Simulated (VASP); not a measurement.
# In2Bi: structure and properties in VASP, part 5 of 6

How well does r2SCAN reproduce what experiment finds for In2Bi? The cell is relaxed first, and properties follow on it. The start is a cell from a database of measured crystal structures.

VASP 6.6.1; r2SCAN; plane waves and PAW (In_d, Bi_d).

Still holding for the runs below: The k-mesh is coarse for a metal.

So far. Step 13 (Volume scan with r2SCAN (run 6)): The pressure falls from -0.82 to -1.53 GPa. Step 13 (Volume scan with r2SCAN (run 6)): The run ends at a pressure of -1.53 GPa.

## (14) Volume scan with r2SCAN (run 7)

A prediction first. A parabola through the 6 pressures of evenly scaled cells so far, P = -0.02 -43.7 t +136 t² GPa with t = ln(V/V₁) and V₁ the volume at scale 1, gives -2.11 GPa at t = +0.0583.

INCAR

```
SYSTEM = In2Bi
PREC = Accurate
ENCUT = 400
EDIFF = 1E-06
NELM = 100
ISMEAR = 1
SIGMA = 0.2
LREAL = .FALSE.
ALGO = Normal
METAGGA = R2SCAN
LASPH = .TRUE.
NBANDS = 50
LORBIT = 11
LWAVE = .FALSE.
LCHARG = .FALSE.
KPAR = 4
ISIF = 2
```

POSCAR

```
In2Bi
1.0
    5.5302013245      0.0000000000      0.0000000000
   -2.7651006622      4.7892948350      0.0000000000
    0.0000000000      0.0000000000      6.9442767829
In Bi
4 2
Direct
    0.0000000000      0.0000000000      0.0000000000
    0.0000000000      0.0000000000      0.5000000000
    0.3333333333      0.6666666667      0.7500000000
    0.6666666667      0.3333333333      0.2500000000
    0.3333333333      0.6666666667      0.2500000000
    0.6666666667      0.3333333333      0.7500000000
```

KPOINTS

```
Automatic mesh
0
Gamma
5 5 4
0 0 0
```

Potentials, in the order of the species: In_d and Bi_d (PBE family, release 64).

Command:

```bash
$ mpirun -np 4 vasp_std
```

Log:

```text
[... set-up lines as in an earlier step ...]
 entering main loop
       N       E                     dE             d eps       ncg     rms          rms(c)
DAV:   1     0.671473860507E+03    0.67147E+03   -0.35510E+04  1500   0.187E+03
DAV:   2    -0.112588931497E+03   -0.78406E+03   -0.77067E+03  1500   0.518E+02
DAV:   3    -0.217987874195E+03   -0.10540E+03   -0.10331E+03  1680   0.219E+02
DAV:   4    -0.223740568532E+03   -0.57527E+01   -0.57229E+01  1722   0.548E+01
[...]
DAV:  12    -0.207113136110E+03   -0.14762E-04   -0.21907E-04  1670   0.202E-01    0.454E-02
DAV:  13    -0.207113145259E+03   -0.91490E-05   -0.36633E-05  1528   0.602E-02    0.199E-02
DAV:  14    -0.207113144471E+03    0.78797E-06   -0.47934E-06  1454   0.173E-02
   1 F= -.20711314E+03 E0= -.20711460E+03  d E =0.437087E-02
```

Run time: 58 s. Hardware: 4 MPI ranks of Intel Xeon Platinum 8488C (Sapphire Rapids), shared host; peak memory 1.1 GiB; 3.8 min of CPU time.

OUTCAR, selected parts (step 14):

```text
  Total       -2.7158971     -2.7158971     -1.9941823     -0.0000000      0.0000000     -0.0000000
  in kB      -23.6583450    -23.6583450    -17.3714433     -0.0000000      0.0000000     -0.0000000
  external PRESSURE =     -21.5627111 kB  Pullay stress =       0.0000000 kB

 POSITION                                       TOTAL-FORCE (eV/Angst)
 -----------------------------------------------------------------------------------
      0.00000      0.00000      0.00000        -0.000000      0.000000      0.000000
      0.00000      0.00000      3.47214        -0.000000      0.000000      0.000000
     -0.00000      3.19286      5.20821         0.000000      0.000000      0.000000
      2.76510      1.59643      1.73607        -0.000000      0.000000      0.000000
     -0.00000      3.19286      1.73607        -0.000000      0.000000      0.000000
      2.76510      1.59643      5.20821        -0.000000     -0.000000      0.000000
 -----------------------------------------------------------------------------------
    total drift:                                0.000000     -0.000000      0.000000

  FREE ENERGIE OF THE ION-ELECTRON SYSTEM (eV)
  ---------------------------------------------------
  free  energy   TOTEN  =      -207.1131444715 eV

  energy  without entropy=     -207.1175153417  energy(sigma->0) =     -207.11460143

[... 1 part as in an earlier step ...]

[... 2 further parts left out ...]
[key lines of the parts left out:]
E-fermi :   6.5764
```

The pressure falls from -1.53 to -2.16 GPa. The parabola predicted -2.11 GPa, +0.05 GPa off.

## (15) Comparing the runs

Times are for 4 MPI ranks of Intel Xeon Platinum 8488C (Sapphire Rapids), shared host. The runs compared:

```csv
no.,volume scale,energy above the lowest point (meV/atom),pressure (GPa),time,memory (GiB)
1,0.94,17.56,3.189,65 s,1.1
2,0.96,7.84,2.010,64 s,1.1
3,0.98,2.15,0.8872,56 s,1.1
4,1,0,-0.02323,57 s,1.1
5,1.02,0.95,-0.8231,55 s,1.1
6,1.04,4.64,-1.533,55 s,1.1
7,1.06,10.79,-2.156,58 s,1.1
```

## (16) Fit for r2SCAN

This step: Birch-Murnaghan fit, r2SCAN; plane waves and PAW (VASP 6.6.1).

No new run; the numbers come from the runs before.

This step gave:

```
pressure derivative of the bulk modulus : 5.332
r.m.s. error of the fit                 : 7.13e-6 eV/atom
minimum inside the sampled range        : yes
bulk modulus                            : 42.34 GPa
equilibrium volume of the fit           : 29.02 Å³/atom
```

Energy above the fitted minimum against volume:

| volume (Å³/atom) | energy above the fitted minimum (eV/atom) |
| --- | --- |
| 27.18 | 0.0176 |
| 27.76 | 0.00790 |
| 28.34 | 0.00221 |
| 28.92 | 5.5e-5 |
| 29.50 | 0.00101 |
| 30.08 | 0.00470 |
| 30.65 | 0.0108 |

The fitted volume lies +0.35 % from the relaxed one. At a finite cutoff and mesh the minimum of the energy and the zero of the stress don't quite coincide, and the relaxation stops at a threshold.

## (17) Zone-centre phonons (r2SCAN)

This step: r2SCAN; plane waves and PAW (In_d, Bi_d) (VASP 6.6.1).

Zone-centre modes test whether the atoms sit at a minimum within this cell. IBRION = 6 takes the force constants from differences of forces between displaced cells, so the forces must be tight.

Changes to INCAR since step 14:

```diff
@@ -3,3 +3,3 @@
 ENCUT = 400
-EDIFF = 1E-06
+EDIFF = 1E-08
 NELM = 100
@@ -16,2 +16,6 @@
 KPAR = 4
+IBRION = 6
+NFREE = 2
+POTIM = 0.015
 ISIF = 2
+NSW = 1
```

Changes to POSCAR since step 14:

```diff
@@ -2,5 +2,5 @@
 1.0
-    5.5302013245      0.0000000000      0.0000000000
-   -2.7651006622      4.7892948350      0.0000000000
-    0.0000000000      0.0000000000      6.9442767829
+    5.4238248116      0.0000000000      0.0000000000
+   -2.7119124058      4.6971700725      0.0000000000
+    0.0000000000      0.0000000000      6.8106997384
 In Bi
```

KPOINTS

```
Automatic mesh
0
Gamma
7 7 5
0 0 0
```

Command:

```bash
$ mpirun -np 4 vasp_std
```

Log:

```text
[... set-up lines as in an earlier step ...]
 entering main loop
       N       E                     dE             d eps       ncg     rms          rms(c)
DAV:   1     0.682821588814E+03    0.68282E+03   -0.35410E+04  2400   0.190E+03
DAV:   2    -0.109443140275E+03   -0.79226E+03   -0.77883E+03  2400   0.523E+02
DAV:   3    -0.217793339297E+03   -0.10835E+03   -0.10609E+03  2674   0.222E+02
DAV:   4    -0.223635141780E+03   -0.58418E+01   -0.57931E+01  2796   0.553E+01
DAV:   5    -0.224006096293E+03   -0.37095E+00   -0.37086E+00  4060   0.110E+01    0.646E+00
DAV:   6    -0.207085045782E+03    0.16921E+02   -0.66220E+00  2930   0.306E+01    0.272E+00
DAV:   7    -0.207050001536E+03    0.35044E-01   -0.14955E-01  2800   0.354E+00    0.176E+00
DAV:   8    -0.207071098343E+03   -0.21097E-01   -0.90430E-02  2618   0.234E+00    0.594E-01
DAV:   9    -0.207070512284E+03    0.58606E-03   -0.15734E-02  3418   0.111E+00    0.376E-01
DAV:  10    -0.207070504940E+03    0.73442E-05   -0.74084E-04  3608   0.203E-01    0.346E-01
DAV:  11    -0.207070172973E+03    0.33197E-03   -0.11986E-03  2872   0.359E-01    0.123E-01
DAV:  12    -0.207070165402E+03    0.75713E-05   -0.17247E-04  2822   0.999E-02    0.687E-02
DAV:  13    -0.207070166901E+03   -0.14996E-05   -0.17957E-05  2948   0.332E-02    0.513E-02
DAV:  14    -0.207070167625E+03   -0.72344E-06   -0.96143E-06  2922   0.375E-02    0.511E-03
DAV:  15    -0.207070167351E+03    0.27371E-06   -0.21713E-06  2838   0.189E-02    0.401E-03
DAV:  16    -0.207070167002E+03    0.34960E-06   -0.20585E-07  3204   0.469E-03    0.356E-03
DAV:  17    -0.207070166957E+03    0.44949E-07   -0.68335E-08  2462   0.218E-03    0.194E-03
DAV:  18    -0.207070166933E+03    0.23278E-07   -0.22431E-08  1724   0.142E-03    0.148E-03
DAV:  19    -0.207070166987E+03   -0.53833E-07   -0.68431E-09  1302   0.663E-04    0.421E-04
DAV:  20    -0.207070167016E+03   -0.29273E-07   -0.27079E-09  1298   0.399E-04    0.353E-04
DAV:  21    -0.207070167057E+03   -0.40323E-07   -0.18760E-09  1296   0.522E-04    0.319E-05
DAV:  22    -0.207070167055E+03    0.17735E-08   -0.80995E-10  1296   0.367E-04
   1 F= -.20707017E+03 E0= -.20706427E+03  d E =-.176982E-01
 Found     6 degrees of freedom:
 Finite differences POTIM= 0.01500 DOF=   6
 bond charge predicted
       N       E                     dE             d eps       ncg     rms          rms(c)
DAV:   1    -0.207063927783E+03    0.62393E-02   -0.12258E+00  7660   0.366E+00    0.306E-01
DAV:   2    -0.207070029660E+03   -0.61019E-02   -0.30404E-02  9208   0.110E+00    0.998E-02
DAV:   3    -0.207070059917E+03   -0.30257E-04   -0.91352E-04  9798   0.347E-01    0.873E-02
DAV:   4    -0.207070069501E+03   -0.95839E-05   -0.74749E-05 10144   0.520E-02    0.771E-02
DAV:   5    -0.207070072172E+03   -0.26709E-05   -0.10064E-05 10216   0.226E-02    0.412E-02
DAV:   6    -0.207070074834E+03   -0.26615E-05   -0.12392E-05 11538   0.547E-02    0.697E-03
DAV:   7    -0.207070076077E+03   -0.12439E-05   -0.39525E-06 10636   0.220E-02    0.744E-03
DAV:   8    -0.207070076562E+03   -0.48501E-06   -0.12704E-06  8524   0.803E-03    0.109E-02
DAV:   9    -0.207070076636E+03   -0.73629E-07   -0.84878E-07  8356   0.832E-03    0.794E-03
DAV:  10    -0.207070076729E+03   -0.92477E-07   -0.69350E-07  8968   0.141E-02    0.229E-03
DAV:  11    -0.207070076747E+03   -0.17995E-07   -0.10816E-07  8330   0.220E-03    0.161E-03
DAV:  12    -0.207070076741E+03    0.50404E-08   -0.68253E-09  3864   0.542E-04
   2 F= -.20707008E+03 E0= -.20706418E+03  d E =-.176935E-01
[... from here on, the cycles between the ionic steps are left out ...]
   3 F= -.20707008E+03 E0= -.20706418E+03  d E =-.176935E-01
   4 F= -.20707001E+03 E0= -.20706410E+03  d E =-.177125E-01
   5 F= -.20707001E+03 E0= -.20706410E+03  d E =-.177128E-01
   6 F= -.20706984E+03 E0= -.20706395E+03  d E =-.176848E-01
   7 F= -.20706984E+03 E0= -.20706395E+03  d E =-.176852E-01
   8 F= -.20707015E+03 E0= -.20706425E+03  d E =-.177028E-01
   9 F= -.20707015E+03 E0= -.20706425E+03  d E =-.177027E-01
  10 F= -.20706984E+03 E0= -.20706395E+03  d E =-.176842E-01
  11 F= -.20706984E+03 E0= -.20706395E+03  d E =-.176841E-01
  12 F= -.20707012E+03 E0= -.20706422E+03  d E =-.176881E-01
 Finite differences progress:
  Degree of freedom:   6/  6
  Displacement:        1/  2
  Total:              11/ 12
 bond charge predicted
       N       E                     dE             d eps       ncg     rms          rms(c)
DAV:   1    -0.207044562182E+03    0.25556E-01   -0.56711E+00  3532   0.662E+00    0.199E-01
DAV:   2    -0.207069777744E+03   -0.25216E-01   -0.16476E-01  3948   0.180E+00    0.653E-02
DAV:   3    -0.207070081447E+03   -0.30370E-03   -0.35525E-03  4270   0.317E-01    0.521E-02
DAV:   4    -0.207070089033E+03   -0.75869E-05   -0.21076E-04  4494   0.835E-02    0.351E-02
DAV:   5    -0.207070107515E+03   -0.18481E-04   -0.45999E-05  3968   0.447E-02    0.150E-02
DAV:   6    -0.207070118280E+03   -0.10765E-04   -0.22821E-05  3578   0.430E-02    0.541E-03
DAV:   7    -0.207070118412E+03   -0.13237E-06   -0.62443E-06  4230   0.224E-02    0.385E-03
DAV:   8    -0.207070118297E+03    0.11489E-06   -0.58994E-07  4060   0.525E-03    0.275E-03
DAV:   9    -0.207070118187E+03    0.11049E-06   -0.30505E-07  3626   0.821E-03    0.872E-04
DAV:  10    -0.207070118228E+03   -0.41104E-07   -0.11443E-07  3136   0.223E-03    0.266E-04
DAV:  11    -0.207070118237E+03   -0.89494E-08   -0.70394E-09  1720   0.925E-04
  13 F= -.20707012E+03 E0= -.20706422E+03  d E =-.176882E-01
 Finite differences progress:
  Degree of freedom:   6/  6
  Displacement:        2/  2
  Total:              12/ 12
```

Run time: 35 min. Hardware: 4 MPI ranks; peak memory 2.7 GiB.

(Part 5 of 6 ends here.)

[Lines on the potential files, build, host, timing and source positions are cut from VASP's logs without a mark.]

[Logs are printed without paths, hosts, clocks, repeated set-up lines and the standing remarks that a program may print on its own settings, such as how far it seeks lower states.]

[Hosts, paths, dates, database ids (printed as entryN), source tags and the programs' standing remarks are cut or masked in the printed files.]

[A measured line is paired with the nearest computed mode of its activity, which favours agreement.]

[In band tables of VASP the shares of atoms and orbitals are scaled to a sum of 1 inside the atoms' spheres.]
